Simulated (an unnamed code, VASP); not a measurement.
## SnS2 (1T-SnS2 3 layers, AA): VASP beside the unnamed code

One calculation is typed for both programs; each brings its own data sets. How far apart do they land? The structure shown is the end of the unnamed-code relaxation below.

Program: the unnamed code. Level of theory: plane waves, with VASP 6.6.1 beside it; PBE with D3(BJ). Results are calculated unless marked as measured.

**1. The starting structure**

The cell holds 9 atoms: 6 S and 3 Sn. Its edges and angles: a = 3.668 Å, b = 3.668 Å, c = 53.846 Å, α = 90.0°, β = 90.0°, γ = 120.0°. Vacuum lies along c.

**2. The unnamed code: relaxation, PBE with D3(BJ)**

The unnamed code runs on its PAW soft_1 files.

This run makes the geometry at which the two programs are then compared.

input.yaml

```yaml
crystal:
  lattice:
    - [3.7, 0.0, 0.0]
    - [-1.85, 3.204293994, 0.0]
    - [0.0, 0.0, 53.84550053]
  atoms:
    - { symbol: S, position: [0.6666666667, 0.3333333333, 0.3937190627] }
    - { symbol: Sn, position: [0.0, 0.0, 0.4105743879] }
    - { symbol: S, position: [0.3333333333, 0.6666666667, 0.4274297131] }
    - { symbol: S, position: [0.6666666667, 0.3333333333, 0.4831446748] }
    - { symbol: Sn, position: [0.0, 0.0, 0.5] }
    - { symbol: S, position: [0.3333333333, 0.6666666667, 0.5168553252] }
    - { symbol: S, position: [0.6666666667, 0.3333333333, 0.5725702869] }
    - { symbol: Sn, position: [0.0, 0.0, 0.5894256121] }
    - { symbol: S, position: [0.3333333333, 0.6666666667, 0.6062809373] }
  periodic: [true, true, false]
kpoints:
  mp_grid: { grid: [12, 12, 1] }
hamiltonian:
  xc: pbe
  dispersion: d3bj
  pseudopotentials: { kind: paw, paw: { folder: soft_1 } }
scf:
  occupations: { method: fermi_dirac, width: 0.05 }
  convergence: { dr2_threshold: 1.0e-09 }
relax:
  f_tol: 0.004
  max_steps: 90
  cell: {}
output:
  write_potential: true
  write_density: true
  volumetric_format: npy
```

Launch:

```console
$ dft run input.yaml --threads 4 --pin off --max-ram 8192MiB --backend cpu --events-out ev --progress --plain --runs-dir out
```

Numbers of over 12 decimals in the logs are rounded to 6 here.

Log:

```text
Warning: relax.cell: scf.convergence.dr2_threshold = 1e-9 eV is looser than the 1.95690676886e-10 eV advised for a relaxation that steers and ends on the stress (1e-10 eV for each atom of the cell: 9, times the square of relax.cell.stress_2d_tol = 0.05 N/m over 21.4 Å (the atoms' height at the walk's start and 5 Å past either face), 2.331e-2 GPa, over a crystal's default 0.05). What an SCF threshold leaves in a stress goes as its square root, and in the free energy as the threshold itself, and one threshold admits the most on a small cell: [figures from the program's tests cut] Set scf.convergence.dr2_threshold to 1.95690676886e-10 eV or tighter. [rest of the remark cut]
Engine: dft, aarch64-unknown-linux-gnu
Pseudopotentials: kind: paw
Pseudopotential: S, paw, valence charge 6, recommended cutoff 420 eV (normal), soft_1/S.paw
Pseudopotential: Sn, paw, valence charge 14, recommended cutoff 420 eV (normal), soft_1/Sn.paw
Functional definition: PBE
  parameter kappa = 0.804
  parameter beta = 0.066725
  exchange = pbe_x(kappa = kappa, mu = beta*pi^2/3)
  correlation = pbe_c(beta = beta)
Crystal: 9 atoms, lattice volume = 638.386 Å³
Basis set: ecut = 420 eV, 12527 PW (Γ), exchange–correlation on 50×50×720 points (8 copies of the dense FFT grid, shifted against one another)
Bands: 48, of which v1, the nominal top of the filled ones, is band 39 counted from 1 (38 counted from 0)
Symmetry: 12 space group operations
Space group: P-3m1 (ITA 164), of the structure as read, at distance tolerance 8.6e-5 Å
k-points: 19 of 144
Non-local potential: S, projectors of the file, l = 0: 2, l = 1: 2, l = 2: 1
Non-local potential: Sn, projectors of the file, l = 0: 2, l = 1: 2, l = 2: 2, l = 3: 1
PAW form: soft (Blöchl's): semilocal exchange-correlation on the pseudo side does not see the compensation charge
PAW one-centre angular grid: S, 110 points (default); XC on 64 Gauss nodes
PAW one-centre angular grid: Sn, 590 points (default); XC on 64 Gauss nodes
Initial density: superposition of atomic densities (neutral atoms: chi_scale 0, normalization atom)
Initial wavefunctions: pseudopotential atomic-orbital guess
Functional: x = pbe(κ = 0.804, μ = 0.219515), c = pbe(β = 0.066725)
SCF iter   1: F=—  HF=-23483.115306 eV  |F-HF|=—  |Δ(HF+E_count)|=         —  Δρ=2.96e-2  dr2=7.40e0  ethr=3.10e-3  ⟨swp⟩=23.4  Hψ=8669  notcnv=0  defer=10
preconditioner: auto → Resta (q_TF=auto, 1.922 Å⁻¹)  ε∞=1.6  [insulator: Δε(μ)=1.948 eV  Ē_g=16.262 eV  σ=0.050 eV  W_gap=1.00  n_scr=32 (ndim 8)  ℏωp=13.0 eV  f_vac=0.715  D(μ)=0.00/eV (n_scr^D=0)  ε∞_Penn≈1.6  vacuum switching on, ρ_ref=1.9e-2 e/Å³]
SCF iter   2: F=—  HF=-23480.712764 eV  |F-HF|=—  |Δ(HF+E_count)|=    2.40e0  Δρ=1.07e-2  dr2=4.40e-1  ethr=3.10e-3  ⟨swp⟩=4.8  Hψ=2565  notcnv=0  defer=50
SCF iter   3: F=—  HF=-23480.690134 eV  |F-HF|=—  |Δ(HF+E_count)|=   2.26e-2  Δρ=3.96e-3  dr2=5.74e-2  ethr=5.64e-4  ⟨swp⟩=4.3  Hψ=1947  notcnv=0  defer=50
SCF iter   4: F=—  HF=-23480.707206 eV  |F-HF|=—  |Δ(HF+E_count)|=   1.71e-2  Δρ=1.21e-3  dr2=7.77e-2  ethr=7.36e-5  ⟨swp⟩=5.1  Hψ=2493  notcnv=0  defer=50
SCF iter   5: F=—  HF=-23480.694657 eV  |F-HF|=—  |Δ(HF+E_count)|=   1.25e-2  Δρ=3.37e-4  dr2=6.01e-4  ethr=7.36e-5  ⟨swp⟩=4.1  Hψ=1701  notcnv=0  defer=50
SCF iter   6: F=—  HF=-23480.695112 eV  |F-HF|=—  |Δ(HF+E_count)|=   4.56e-4  Δρ=1.90e-4  dr2=3.18e-4  ethr=7.71e-7  ⟨swp⟩=4.4  Hψ=2851  notcnv=0  defer=49
SCF iter   7: F=—  HF=-23480.695048 eV  |F-HF|=—  |Δ(HF+E_count)|=   6.45e-5  Δρ=7.46e-5  dr2=4.35e-5  ethr=4.07e-7  ⟨swp⟩=2.9  Hψ=1962  notcnv=0  defer=49
SCF iter   8: F=—  HF=-23480.695136 eV  |F-HF|=—  |Δ(HF+E_count)|=   8.82e-5  Δρ=2.51e-5  dr2=6.75e-6  ethr=5.57e-8  ⟨swp⟩=3.2  Hψ=2074  notcnv=0  defer=49
SCF iter   9: F=—  HF=-23480.695173 eV  |F-HF|=—  |Δ(HF+E_count)|=   3.63e-5  Δρ=7.43e-6  dr2=6.64e-7  ethr=8.66e-9  ⟨swp⟩=3.7  Hψ=2418  notcnv=0  defer=49
SCF iter  10: F=—  HF=-23480.695172 eV  |F-HF|=—  |Δ(HF+E_count)|=   1.11e-7  Δρ=1.40e-6  dr2=2.02e-8  ethr=8.51e-10  ⟨swp⟩=3.3  Hψ=1981  notcnv=0  defer=49
[...]
preconditioner: auto → Resta (q_TF=auto, 1.927 Å⁻¹)  ε∞=1.7  [insulator: Δε(μ)=1.484 eV  Ē_g=15.509 eV  σ=0.050 eV  W_gap=1.00  n_scr=32 (ndim 8)  ℏωp=13.1 eV  f_vac=0.664  D(μ)=0.00/eV (n_scr^D=0)  ε∞_Penn≈1.7  vacuum switching on, ρ_ref=1.7e-2 e/Å³]
[...]
SCF iter   5: F=—  HF=-23491.186777 eV  |F-HF|=—  |Δ(HF+E_count)|=   1.27e-4  Δρ=6.91e-6  dr2=2.16e-7  ethr=4.39e-10  ⟨swp⟩=4.7  Hψ=2572  notcnv=0
SCF iter   6: F=—  HF=-23491.186777 eV  |F-HF|=—  |Δ(HF+E_count)|=   8.61e-9  Δρ=2.96e-6  dr2=5.54e-8  ethr=2.77e-10  ⟨swp⟩=2.8  Hψ=1780  notcnv=0
SCF iter   7: F=—  HF=-23491.186777 eV  |F-HF|=—  |Δ(HF+E_count)|=   1.59e-8  Δρ=9.12e-7  dr2=5.73e-9  ethr=7.11e-11  ⟨swp⟩=3.3  Hψ=2177  notcnv=0
SCF iter   8: F=-23491.186777 eV  HF=-23491.186777 eV  |F-HF|=4.00e-10  |Δ(HF+E_count)|=   1.31e-9  Δρ=1.43e-7  dr2=2.68e-10  ethr=1.28e-12  ⟨swp⟩=13.4  Hψ=7918  notcnv=0
SCF 12 converged in 8 iterations: F = -23491.186777 eV  dr2 = 2.68e-10
relax step  12: F+E_penalty+E_count = -23491.18677695 eV  Δ(F+E_penalty+E_count) = -2.442e-5 eV  max|allowed force component| = 5.189e-4 eV/Å  Δτ_max = 0.0072 Å  P = -0.001 N/m  Ω = 627.378 Å³  energy of the carried Pulay correction = +4.313e-4 eV  fix = [c, alpha, beta]  reactions: c -0.000 N/m  (8 SCF iters, accepted)
Initial wavefunctions: pseudopotential atomic-orbital guess (no wavefunctions were taken with the density)
iter 1 solved again at ethr=4.42e-7 eV; its pass at ethr=3.10e-3 eV (dr2=3.45e-4 eV) is discarded
SCF iter   1: F=—  HF=-23491.186381 eV  |F-HF|=—  |Δ(HF+E_count)|=         —  Δρ=6.45e-6  dr2=5.97e-8  ethr=4.42e-7  ⟨swp⟩=6.4  Hψ=11373  notcnv=0
eigensolver tolerance schedule: the retry pair's looser diagonalisation over-reported the residual by 5777.98 of it (diagonalisation noise at 4.69 of the residual, at the tolerance the schedule requests for it); recorded, not acted on — ethr = c·dr2/N_el stays at c = 1.0e-1
SCF iter   2: F=—  HF=-23491.186509 eV  |F-HF|=—  |Δ(HF+E_count)|=   1.28e-4  Δρ=3.53e-6  dr2=3.51e-8  ethr=7.65e-11  ⟨swp⟩=5.7  Hψ=3468  notcnv=0
SCF iter   3: F=—  HF=-23491.186509 eV  |F-HF|=—  |Δ(HF+E_count)|=   2.19e-8  Δρ=1.60e-6  dr2=1.74e-8  ethr=4.50e-11  ⟨swp⟩=3.2  Hψ=1998  notcnv=0
SCF iter   4: F=—  HF=-23491.186509 eV  |F-HF|=—  |Δ(HF+E_count)|=   8.18e-9  Δρ=8.40e-7  dr2=2.94e-8  ethr=2.23e-11  ⟨swp⟩=3.0  Hψ=1439  notcnv=0
SCF iter   5: F=-23491.186509 eV  HF=-23491.186509 eV  |F-HF|=1.13e-10  |Δ(HF+E_count)|=   2.57e-9  Δρ=3.45e-7  dr2=4.78e-10  ethr=1.28e-12  ⟨swp⟩=19.1  Hψ=9111  notcnv=0
SCF 13 converged in 5 iterations: F = -23491.186509 eV  dr2 = 4.78e-10
relax step  13: F+E_penalty+E_count = -23491.18650920 eV  Δ(F+E_penalty+E_count) = +2.678e-4 eV  max|allowed force component| = 5.189e-4 eV/Å  Δτ_max = 0.0000 Å  P = -0.014 N/m  Ω = 627.378 Å³  fix = [c, alpha, beta]  reactions: c -0.000 N/m  stress off target by 1.42e-2 N/m on what of the cell is left free  SCF on the basis re-selected at this cell (its energy is not comparable with the rows above)  (5 SCF iters)
basis re-selected at this cell: Δ(F+E_penalty+E_count) = +2.678e-4 eV, ΔP = -0.013 N/m vs the last step (what re-selecting the basis moved, of the pressure what is left beyond the Pulay correction that the steps carried, after the strain that the cell walked since its last selection, with what the two solves' SCF thresholds leave and, on support functions, any second-order correction that the steps lacked; it is no m [...]
SCF converged after 5 iterations
Free energy (F): -23491.186509 eV
Harris-Foulkes:  -23491.186509 eV  (|F-HF|=1.13e-10)
Internal energy: -23491.186509 eV  (E = F + TS)
E sigma→0 (E₀):  -23491.186509 eV
Entropy (-TS):   -0.000000 eV (-0.000 meV/atom)
Fermi energy:    -5.911697 eV
--- Per-component energies (eV) ---
  E_band       = -1378.572370
  E_kinetic    = 1136.923360
  E_local      = -375162.013642  (includes V_loc(G=0)·N_el)
  E_nonlocal   = 643.227543
  E_hartree    = 186887.512383
  E_xc         = -907.031561
  E_vxc        = -732.324196  (∫ρ·V_xc dr)
  E_paw        = -16767.307981  (= ΣΔE_a)
  E_vpaw       = -1039.408801  (= ΣTr[D̂ρ^β])
  E_aug_tail   = 0.000883  (compensation charges beyond the density's cutoff)
  E_ewald      = 180680.150450
  E_disp       = -2.647945  (pairwise vdW)
  E_smearing   = -0.000000  (= −TS)
  E_closure    = -0.000000  (closes the sum)
  Σ components = -23491.186509   (vs F -23491.186509, Δ=0.00e0)
--- Forces (eV/Å), atoms counted from 1 ---
  atom   1  S     -0.00000000    -0.00000000    -0.00024952
  atom   2  Sn    -0.00000000    -0.00000000     0.00021265
  atom   3  S      0.00000000     0.00000000    -0.00011661
  atom   4  S     -0.00000000    -0.00000000     0.00051885
  atom   5  Sn    -0.00000000     0.00000000     0.00000000
  atom   6  S      0.00000000     0.00000000    -0.00051885
  atom   7  S     -0.00000000    -0.00000000     0.00011661
  atom   8  Sn     0.00000000     0.00000000    -0.00021265
  atom   9  S      0.00000000     0.00000000     0.00024952
  max |Σ_I F_I| component: 3.70e-17 eV/Å
--- 2D stress c σ (N/m, compression-positive) ---
       -0.014225      -0.000000      -0.000000
       -0.000000      -0.014225      -0.000000
       -0.000000      -0.000000      -0.000000
  P = ½ c Tr σ = -0.0142 N/m
--- Band table (eV; the first three rows and the last of 19) ---
  k-point 0: bands = [... 35 lower, -6.8867, -6.8760, -6.8473, -6.8473, -4.6426, -4.1923, -3.7472, -2.9765, ... 5 higher]
  k-point 1: bands = [... 35 lower, -6.9023, -6.8187, -6.7801, -6.7702, -4.2370, -3.9592, -3.6944, -2.5868, ... 5 higher]
  k-point 2: bands = [... 35 lower, -6.9084, -6.8009, -6.7556, -6.7285, -3.9843, -3.8432, -3.7072, -2.1682, ... 5 higher]
  k-point 18: bands = [... 35 lower, -7.4382, -7.4382, -7.0451, -7.0451, -4.5432, -4.1478, -3.7582, -1.1201, ... 5 higher]
  the weakly bound empty levels are not read free of the cell's end (no_gap_told)
--- Relaxed structure (12 steps of the walk, 12 accepted, 1 SCFs on fresh bases) ---
  F+E_penalty+E_count = -23491.18650920 eV   max|allowed force component| = 5.189e-4 eV/Å   (the final SCF, on the basis selected at the relaxed cell)
  cell:  # Å, volume = 627.3778 Å³
    - [3.667960, 0, 0]
    - [-1.833980, 3.176546, 0]
    - [0, 0, 53.84550053]
  atoms:
    - { symbol: S, position: [0.666667, 0.333333, 0.364500] }
    - { symbol: Sn, position: [-1.9974651783727966e-17, 0, 0.392030] }
    - { symbol: S, position: [0.333333, 0.666667, 0.419515] }
    - { symbol: S, position: [0.666667, 0.333333, 0.472531] }
    - { symbol: Sn, position: [0, 0, 0.500000] }
    - { symbol: S, position: [0.333333, 0.666667, 0.527469] }
    - { symbol: S, position: [0.666667, 0.333333, 0.580485] }
    - { symbol: Sn, position: [1.9974651783727963e-17, 0, 0.607970] }
    - { symbol: S, position: [0.333333, 0.666667, 0.635500] }
```

Elapsed: 2.7 min, on 4 threads of Arm Neoverse V1, shared host; peak memory 1.3 GiB.

(Continued in part 2 of 2.)

[Lines on the potential files, build, host, timing and source positions are cut from VASP's logs without a mark.]

[Logs are printed without paths, hosts, clocks, repeated set-up lines and the standing remarks that a program may print on its own settings, such as how far it seeks lower states.]

[Hosts, paths, dates, database ids (printed as entryN), source tags and the programs' standing remarks are cut or masked in the printed files.]

[VASP runs that did not converge can be left out without a line of their own.]
